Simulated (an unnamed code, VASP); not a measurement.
## AlGaN2 in two plane-wave programs

Wanted: the spread between two codes on one cell, functional and k mesh. Of the first pair: The structure shown is the start of the unnamed-code relaxation below; VASP solves that cell, so the two are compared at the walk's first step.

Method: plane waves, with VASP 6.6.1 beside it; LDA, in the unnamed code.

**1. Starting point**

The cell holds 16 atoms: 4 Al, 8 N and 4 Ga. Its edges and angles: a = 3.162 Å, b = 3.162 Å, c = 17.597 Å, α = 90.0°, β = 90.0°, γ = 90.0°. It derives from AlN and GaN. As first built, before any earlier steps moved the atoms or strained the cell (in the runner's words): kind superlattice; a AlN; b GaN; planes_each 8; in_plane_lattice_ang 4.4722; series ['offset AlN GaN', 4.4722, 'in-plane lattice (Å)']. The structure's axis is c.

Structure file:

```xyz
16
Lattice="3.1624 0.0000 0.0000 0.0000 3.1624 0.0000 0.0000 0.0000 17.5971" Properties=species:S:1:pos:R:3 pbc="T T T"
Al    0.0000    0.0000    0.0000
Al    1.5812    1.5812    2.1267
Al    0.0000    0.0000    4.2533
Al    1.5812    1.5812    6.3800
N     1.5812    0.0000    1.0633
N     0.0000    1.5812    3.1900
N     1.5812    0.0000    5.3166
N     0.0000    1.5812    7.4433
N     1.5812    0.0000    9.6429
N     0.0000    1.5812   11.9155
N     1.5812    0.0000   14.1881
N     0.0000    1.5812   16.4608
Ga    0.0000    0.0000    8.5066
Ga    1.5812    1.5812   10.7792
Ga    0.0000    0.0000   13.0518
Ga    1.5812    1.5812   15.3244
```

**2. The unnamed code: relaxation, LDA**

The unnamed code runs on its PAW soft_1 files.

The two programs are compared at the cell with which this relaxation starts, whose forces are those of its first step.

Contents of input.yaml:

```yaml
crystal:
  lattice:
    - [3.1623566695, 0.0, 0.0]
    - [0.0, 3.1623566695, 0.0]
    - [0.0, 0.0, 17.597061163]
  atoms:
    - { symbol: Al, position: [0.0, 0.0, 0.0] }
    - { symbol: "N", position: [0.5, 0.0, 0.0604262901] }
    - { symbol: Al, position: [0.5, 0.5, 0.1208525802] }
    - { symbol: "N", position: [0.0, 0.5, 0.1812788703] }
    - { symbol: Al, position: [0.0, 0.0, 0.2417051604] }
    - { symbol: "N", position: [0.5, 0.0, 0.3021314504] }
    - { symbol: Al, position: [0.5, 0.5, 0.3625577405] }
    - { symbol: "N", position: [0.0, 0.5, 0.4229840306] }
    - { symbol: Ga, position: [0.0, 0.0, 0.4834103207] }
    - { symbol: "N", position: [0.5, 0.0, 0.5479840306] }
    - { symbol: Ga, position: [0.5, 0.5, 0.6125577405] }
    - { symbol: "N", position: [0.0, 0.5, 0.6771314504] }
    - { symbol: Ga, position: [0.0, 0.0, 0.7417051604] }
    - { symbol: "N", position: [0.5, 0.0, 0.8062788703] }
    - { symbol: Ga, position: [0.5, 0.5, 0.8708525802] }
    - { symbol: "N", position: [0.0, 0.5, 0.9354262901] }
kpoints:
  mp_grid: { grid: [8, 8, 2] }
scf:
  occupations: { method: fermi_dirac, width: 0.02 }
  n_extra_bands: 16
hamiltonian:
  xc: lda
  pseudopotentials: { kind: paw, paw: { folder: soft_1 }, xc_functional: pbe }
output:
  forces: true
relax:
  f_tol: 0.03
  max_steps: 40
  cell: { fix: [a, b, angles] }
```

Launch:

```
> dft run input.yaml --threads 4 --pin off --max-ram 11264MiB --backend cpu --events-out ev --progress --plain --runs-dir out
```

Numbers of over 12 decimals in the logs are rounded to 6 here.

The log of the run:

```text
scf.n_extra_bands = 16 over 52 filled bands (N_el = 104.0): the run solves 68 bands
Engine: dft, x86_64-unknown-linux-gnu
Pseudopotentials: kind: paw
Pseudopotential: Al, paw, valence charge 3, recommended cutoff 420 eV (normal), soft_1/Al.paw
Pseudopotential: N, paw, valence charge 5, recommended cutoff 420 eV (normal), soft_1/N.paw
Pseudopotential: Ga, paw, valence charge 13, recommended cutoff 420 eV (normal), soft_1/Ga.paw
Functional definition: SPW92
  exchange = slater_x
  correlation = pw_c
Crystal: 16 atoms, lattice volume = 175.979 Å³
Basis set: ecut = 420 eV, 3459 PW (Γ)
Bands: 68, of which v1, the nominal top of the filled ones, is band 52 counted from 1 (51 counted from 0)
Symmetry: 4 space group operations
Space group: Pmm2 (ITA 25), of the structure as read, at distance tolerance 5.6e-5 Å
k-points: 50 of 128
Non-local potential: Al, projectors of the file, l = 0: 2, l = 1: 2, l = 2: 1
Non-local potential: N, projectors of the file, l = 0: 2, l = 1: 2, l = 2: 1
Non-local potential: Ga, projectors of the file, l = 0: 2, l = 1: 2, l = 2: 3, l = 3: 1
PAW form: soft (Blöchl's): semilocal exchange-correlation on the pseudo side does not see the compensation charge
PAW frozen core: Al, regenerated for the run's functional, and the local potential with it (the file was generated under x = pbe(κ = 0.804, μ = 0.219515), c = pbe(β = 0.066725))
PAW frozen core: N, regenerated for the run's functional, and the local potential with it (the file was generated under x = pbe(κ = 0.804, μ = 0.219515), c = pbe(β = 0.066725))
PAW frozen core: Ga, regenerated for the run's functional, and the local potential with it (the file was generated under x = pbe(κ = 0.804, μ = 0.219515), c = pbe(β = 0.066725))
PAW one-centre angular grid: Al, 110 points (default); XC on 64 Gauss nodes
PAW one-centre angular grid: N, 110 points (default); XC on 64 Gauss nodes
PAW one-centre angular grid: Ga, 590 points (default); XC on 64 Gauss nodes
Initial density: superposition of atomic densities (chi_scale 0.1, normalization cell, long waves of neutral atoms (reshape's long-wave potential 3.63 eV rms, cloud 1.93 Å wide))
Initial wavefunctions: pseudopotential atomic-orbital guess
Functional: x = slater, c = lda
SCF iter   1: F=—  HF=-19895.222240 eV  |F-HF|=—  |Δ(HF+E_count)|=         —  Δρ=1.18e-1  dr2=2.46e1  ethr=3.10e-3  ⟨swp⟩=6.4  Hψ=13205  notcnv=0  defer=77
preconditioner: auto → Resta (q_TF=auto, 2.499 Å⁻¹)  ε∞=4.1  [insulator: Δε(μ)=3.138 eV  Ē_g=16.268 eV  σ=0.020 eV  W_gap=1.00  n_scr=48 (ndim 8)  ℏωp=28.5 eV  f_vac=0.000  D(μ)=0.00/eV (n_scr^D=0)  ε∞_Penn≈4.1]
SCF iter   2: F=—  HF=-19888.799575 eV  |F-HF|=—  |Δ(HF+E_count)|=    6.42e0  Δρ=4.95e-2  dr2=4.19e0  ethr=3.10e-3  ⟨swp⟩=2.8  Hψ=7095  notcnv=0  defer=435
SCF iter   3: F=—  HF=-19887.428321 eV  |F-HF|=—  |Δ(HF+E_count)|=    1.37e0  Δρ=1.37e-2  dr2=2.58e-1  ethr=3.10e-3  ⟨swp⟩=2.1  Hψ=4579  notcnv=0  defer=435
SCF iter   4: F=—  HF=-19887.365734 eV  |F-HF|=—  |Δ(HF+E_count)|=   6.26e-2  Δρ=5.31e-3  dr2=3.41e-2  ethr=2.48e-4  ⟨swp⟩=2.1  Hψ=6863  notcnv=0  defer=439
SCF iter   5: F=—  HF=-19887.344145 eV  |F-HF|=—  |Δ(HF+E_count)|=   2.16e-2  Δρ=1.53e-3  dr2=5.24e-3  ethr=3.28e-5  ⟨swp⟩=2.3  Hψ=5918  notcnv=0  defer=439
SCF iter   6: F=—  HF=-19887.344120 eV  |F-HF|=—  |Δ(HF+E_count)|=   2.50e-5  Δρ=4.21e-4  dr2=5.30e-4  ethr=5.04e-6  ⟨swp⟩=2.8  Hψ=5682  notcnv=0  defer=439
SCF iter   7: F=—  HF=-19887.344019 eV  |F-HF|=—  |Δ(HF+E_count)|=   1.02e-4  Δρ=1.10e-4  dr2=9.33e-5  ethr=5.10e-7  ⟨swp⟩=2.3  Hψ=4874  notcnv=0  defer=439
SCF iter   8: F=—  HF=-19887.344038 eV  |F-HF|=—  |Δ(HF+E_count)|=   1.93e-5  Δρ=7.40e-5  dr2=9.96e-6  ethr=8.97e-8  ⟨swp⟩=2.0  Hψ=5396  notcnv=0  defer=439
SCF iter   9: F=—  HF=-19887.344030 eV  |F-HF|=—  |Δ(HF+E_count)|=   7.86e-6  Δρ=2.32e-5  dr2=1.39e-6  ethr=9.57e-9  ⟨swp⟩=2.0  Hψ=5569  notcnv=0  defer=439
SCF iter  10: F=—  HF=-19887.344030 eV  |F-HF|=—  |Δ(HF+E_count)|=   2.20e-7  Δρ=8.14e-6  dr2=1.28e-7  ethr=1.33e-9  ⟨swp⟩=2.0  Hψ=5502  notcnv=0  defer=439
SCF iter  11: F=-19887.344030 eV  HF=-19887.344030 eV  |F-HF|=2.40e-9  |Δ(HF+E_count)|=   1.03e-7  Δρ=1.87e-6  dr2=7.40e-9  ethr=9.62e-11  ⟨swp⟩=3.8  Hψ=9727  notcnv=0
SCF 1 converged in 11 iterations: F = -19887.344030 eV  dr2 = 7.40e-9
  greatest PAW one-centre occupation: 0.996 electrons in one spin orbital (limit 2), on the Ga atom at site 8 (counted from 0), in its partial waves of l = 2
relax step   1: F+E_penalty+E_count = -19887.34403004 eV  Δ(F+E_penalty+E_count) = +0.000e0 eV  max|allowed force component| = 1.099e0 eV/Å  Δτ_max = 0.0000 Å  P = -6.349 GPa  Ω = 175.979 Å³  fix = [a, b, alpha, beta, gamma]  reactions: a -7.047, b -6.680 GPa  (11 SCF iters, dr2 threshold 1.00e-7 eV, accepted)
[...]
relax step   4: F+E_penalty+E_count = -19887.48606973 eV  Δ(F+E_penalty+E_count) = +6.816e-3 eV  max|allowed force component| = 1.283e-2 eV/Å  Δτ_max = 0.0000 Å  P = -2.785 GPa  Ω = 172.484 Å³  fix = [a, b, alpha, beta, gamma]  reactions: a -4.119, b -4.112 GPa  stress off target by 1.24e-1 GPa on what of the cell is left free  SCF on the basis re-selected at this cell (its energy is not comparable with the rows above)  (7 SCF iters)
[...]
relax step   5: F+E_penalty+E_count = -19887.48631165 eV  Δ(F+E_penalty+E_count) = -2.419e-4 eV  max|allowed force component| = 1.208e-3 eV/Å  Δτ_max = 0.0011 Å  P = -2.694 GPa  Ω = 172.401 Å³  energy of the carried Pulay correction = +1.952e-4 eV  fix = [a, b, alpha, beta, gamma]  reactions: a -4.040, b -4.040 GPa  (6 SCF iters, dr2 threshold 3.84e-8 eV, accepted)
[...]
relax step   6: F+E_penalty+E_count = -19887.48603155 eV  Δ(F+E_penalty+E_count) = +2.801e-4 eV  max|allowed force component| = 1.222e-3 eV/Å  Δτ_max = 0.0000 Å  P = -2.695 GPa  Ω = 172.401 Å³  fix = [a, b, alpha, beta, gamma]  reactions: a -4.041, b -4.041 GPa  stress off target by 2.94e-3 GPa on what of the cell is left free  SCF on the basis re-selected at this cell (its energy is not comparable with the rows above)  (8 SCF iters)
basis re-selected at this cell: Δ(F+E_penalty+E_count) = +2.801e-4 eV, ΔP = -0.001 GPa vs the last step (what re-selecting the basis moved, of the pressure what is left beyond the Pulay correction that the steps carried, after the strain that the cell walked since its last selection, with what the two solves' SCF thresholds leave and, on support functions, any second-order correction that the steps lacked; it is no m [...]
SCF converged after 8 iterations
Free energy (F): -19887.486032 eV
Harris-Foulkes:  -19887.486032 eV  (|F-HF|=7.28e-12)
Internal energy: -19887.486032 eV  (E = F + TS)
E sigma→0 (E₀):  -19887.486032 eV
Fermi energy:    9.732420 eV
--- Per-component energies (eV) ---
  E_band       = -13.883539
  E_kinetic    = 1589.600366
  E_local      = -15816.959726  (includes V_loc(G=0)·N_el)
  E_nonlocal   = -20.950429
  E_hartree    = 8523.412609
  E_xc         = -878.369554
  E_vxc        = -951.184318  (∫ρ·V_xc dr)
  E_paw        = -10415.236885  (= ΣΔE_a)
  E_vpaw       = -1861.220524  (= ΣTr[D̂ρ^β])
  E_aug_tail   = 0.005867  (compensation charges beyond the density's cutoff)
  E_ewald      = -2876.765422
  E_core_change = 7.777144  (= ΣΔE_core)
  E_smearing   = -0.000000  (= −TS)
  E_closure    = -0.000000  (closes the sum)
  Σ components = -19887.486032   (vs F -19887.486032, Δ=0.00e0)
--- Forces (eV/Å), atoms counted from 1 ---
  atom   1  Al     0.00000000     0.00000000     0.00074698
  atom   2  N      0.00000000     0.00000000    -0.00122177
  atom   3  Al     0.00000000     0.00000000     0.00026429
  atom   4  N      0.00000000     0.00000000    -0.00013387
  atom   5  Al     0.00000000     0.00000000    -0.00042483
  atom   6  N      0.00000000     0.00000000     0.00101480
  atom   7  Al     0.00000000     0.00000000    -0.00059489
  atom   8  N      0.00000000     0.00000000    -0.00028833
  atom   9  Ga     0.00000000     0.00000000     0.00082870
  atom  10  N      0.00000000     0.00000000    -0.00081906
  atom  11  Ga     0.00000000     0.00000000     0.00003874
  atom  12  N      0.00000000     0.00000000     0.00010352
  atom  13  Ga     0.00000000     0.00000000     0.00009636
  atom  14  N      0.00000000     0.00000000     0.00098007
  atom  15  Ga     0.00000000     0.00000000    -0.00072333
  atom  16  N      0.00000000     0.00000000     0.00013258
  max |Σ_I F_I| component: 4.60e-8 eV/Å
--- Stress (GPa, compression-positive) ---
       -4.040838       0.000000       0.000000
        0.000000      -4.040530       0.000000
        0.000000       0.000000      -0.002937
  P = ⅓ Tr σ = -2.6948 GPa (-26.948 kbar)
--- Relaxed structure (4 steps of the walk, 4 accepted, 2 SCFs on fresh bases) ---
  F+E_penalty+E_count = -19887.48603155 eV   max|allowed force component| = 1.222e-3 eV/Å   (the final SCF, on the basis selected at the relaxed cell)
  cell:  # Å, volume = 172.4006 Å³
    - [3.1623566695, 0.0, 0.0]
    - [0.0, 3.1623566695, 0.0]
    - [0.0, 0.0, 17.239197]
  atoms:
    - { symbol: Al, position: [0.0, 0.0, -0.00275293] }
    - { symbol: N, position: [0.5, 0.0, 0.057801] }
    - { symbol: Al, position: [0.5, 0.5, 0.118503] }
    - { symbol: N, position: [0.0, 0.5, 0.179208] }
    - { symbol: Al, position: [0.0, 0.0, 0.239911] }
    - { symbol: N, position: [0.5, 0.0, 0.300613] }
    - { symbol: Al, position: [0.5, 0.5, 0.361165] }
    - { symbol: N, position: [0.0, 0.5, 0.421171] }
    - { symbol: Ga, position: [0.0, 0.0, 0.486068] }
    - { symbol: N, position: [0.5, 0.0, 0.550562] }
    - { symbol: Ga, position: [0.5, 0.5, 0.614873] }
    - { symbol: N, position: [0.0, 0.5, 0.679203] }
    - { symbol: Ga, position: [0.0, 0.0, 0.743533] }
    - { symbol: N, position: [0.5, 0.0, 0.807845] }
    - { symbol: Ga, position: [0.5, 0.5, 0.872340] }
    - { symbol: N, position: [0.0, 0.5, 0.937240] }
```

Run time: 44 s. Hardware: 4 threads of AMD EPYC 9B14 (Zen 4), shared host; peak memory 0.87 GiB.

In the SCF lines HF is the Harris–Foulkes energy and dr2 the Hartree energy of the density residual, in eV; the loop may stop once dr2 is under the threshold and the program's other checks hold. Hψ counts applications of the Hamiltonian.

[end of part 1 of 2]

[Lines on the potential files, build, host, timing and source positions are cut from VASP's logs without a mark.]

[Logs are printed without paths, hosts, clocks, repeated set-up lines and the standing remarks that a program may print on its own settings, such as how far it seeks lower states.]

[Hosts, paths, dates, database ids (printed as entryN), source tags and the programs' standing remarks are cut or masked in the printed files.]

[VASP runs that did not converge can be left out without a line of their own.]
